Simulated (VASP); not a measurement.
Level of theory: PBE GGA + U (Dudarev), VASP's PBE PAW potentials (set 64) (plane waves; VASP 6.6.1).

Input for VASP

### KPOINTS
```
Automatic mesh
0
Gamma
13 13 13
0 0 0
```

### INCAR
```
# general
SYSTEM  =TaN
PREC    =Accurate
ENCUT   =400
LREAL   =F
LASPH   =T

# electronic loop
EDIFF   =1E-6
NELM    =100
ALGO    =Normal
LMAXMIX =6

# smearing
ISMEAR  =0
SIGMA   =0.2

# functional
GGA     =PE

# DFT+U
LDAU    =T
LDAUTYPE=2
LDAUL   =2 -1
LDAUU   =5.0 0
LDAUJ   =0 0

# ions
ISIF    =2

# output
LWAVE   =F
LCHARG  =F
```

File POSCAR:
```
TaN
4.350560
  0.0000000000   0.5000000000   0.5000000000
  0.5000000000   0.0000000000   0.5000000000
  0.5000000000   0.5000000000   0.0000000000
Ta N
1 1
Direct
  0.5000000000   0.5000000000   0.5000000000
  0.0000000000   0.0000000000   0.0000000000
```

POTCAR, in this order: Ta_pv N (PBE.64 set). Program: vasp_std.

Output of the run:

**OSZICAR**
```
       N       E                     dE             d eps       ncg     rms          rms(c)
DAV:   1     0.777526519422E+02    0.77753E+02   -0.78862E+03  2048   0.116E+03
DAV:   2    -0.178270119757E+02   -0.95580E+02   -0.91451E+02  2348   0.297E+02
DAV:   3    -0.207457537061E+02   -0.29187E+01   -0.28290E+01  2504   0.482E+01
DAV:   4    -0.207755409284E+02   -0.29787E-01   -0.29742E-01  2256   0.459E+00
DAV:   5    -0.207759117103E+02   -0.37078E-03   -0.37076E-03  2576   0.397E-01    0.256E+01
DAV:   6    -0.172748869376E+02    0.35010E+01   -0.13319E+01  2316   0.348E+01    0.109E+01
DAV:   7    -0.171990572147E+02    0.75830E-01   -0.40166E-01  2220   0.605E+00    0.657E+00
DAV:   8    -0.171652283591E+02    0.33829E-01   -0.15615E-01  2396   0.364E+00    0.781E-01
DAV:   9    -0.171606639112E+02    0.45644E-02   -0.26146E-02  2360   0.124E+00    0.253E-01
DAV:  10    -0.171605645335E+02    0.99378E-04   -0.32415E-03  2328   0.592E-01    0.627E-02
DAV:  11    -0.171604848779E+02    0.79656E-04   -0.23906E-04  2364   0.150E-01    0.172E-02
DAV:  12    -0.171604828681E+02    0.20098E-05   -0.27351E-05  2316   0.461E-02    0.705E-03
DAV:  13    -0.171604816505E+02    0.12176E-05   -0.15517E-06  1744   0.142E-02    0.633E-03
DAV:  14    -0.171604817490E+02   -0.98473E-07   -0.18152E-07  1052   0.514E-03
   1 F= -.17160482E+02 E0= -.17154387E+02  d E =-.121900E-01
```

### OUTCAR
```
------------------------ aborting loop because EDIFF is reached ----------------------------------------
  FORCE on cell =-STRESS in cart. coord.  units (eV):
  Direction    XX          YY          ZZ          XY          YZ          ZX
  --------------------------------------------------------------------------------------
  Total        3.9543371      3.9543371      3.9543371     -0.0000000     -0.0000000     -0.0000000
  in kB      307.7575905    307.7575905    307.7575905     -0.0000000     -0.0000000     -0.0000000
  external PRESSURE =     307.7575905 kB  Pullay stress =       0.0000000 kB
  volume of cell :       20.59
      direct lattice vectors                 reciprocal lattice vectors
     0.000000000  2.175280000  2.175280000    -0.229855467  0.229855467  0.229855467
     2.175280000  0.000000000  2.175280000     0.229855467 -0.229855467  0.229855467
     2.175280000  2.175280000  0.000000000     0.229855467  0.229855467 -0.229855467
 POSITION                                       TOTAL-FORCE (eV/Angst)
 -----------------------------------------------------------------------------------
      2.17528      2.17528      2.17528        -0.000000     -0.000000     -0.000000
      0.00000      0.00000      0.00000         0.000000      0.000000      0.000000
 -----------------------------------------------------------------------------------
    total drift:                                0.000000      0.000000      0.000000
  FREE ENERGIE OF THE ION-ELECTRON SYSTEM (eV)
  ---------------------------------------------------
  free  energy   TOTEN  =       -17.1604817490 eV

  energy  without entropy=      -17.1482917470  energy(sigma->0) =      -17.15438675
```
(Selected blocks of OUTCAR.)

At this cut-off the stress carries a Pulay error, which pulls relaxed volumes low.

The structure is rocksalt TaN from a computed database's entry, with the cell scaled; how it stands against other phases isn't given here. The cell was not relaxed at this level, so the large pressure belongs to this fixed cell and this U, not to TaN at rest. TaN is a metal here, and a U of 5 eV on its broad Ta 5d bands is a test of the setting, not a recommended choice. The run is one of a series of settings (LDAU = .TRUE., LDAUJ = 0 0, LDAUL = 2 -1, LDAUTYPE = 2, LDAUU = 5.0 0 against the base run), some of them coarse on purpose.
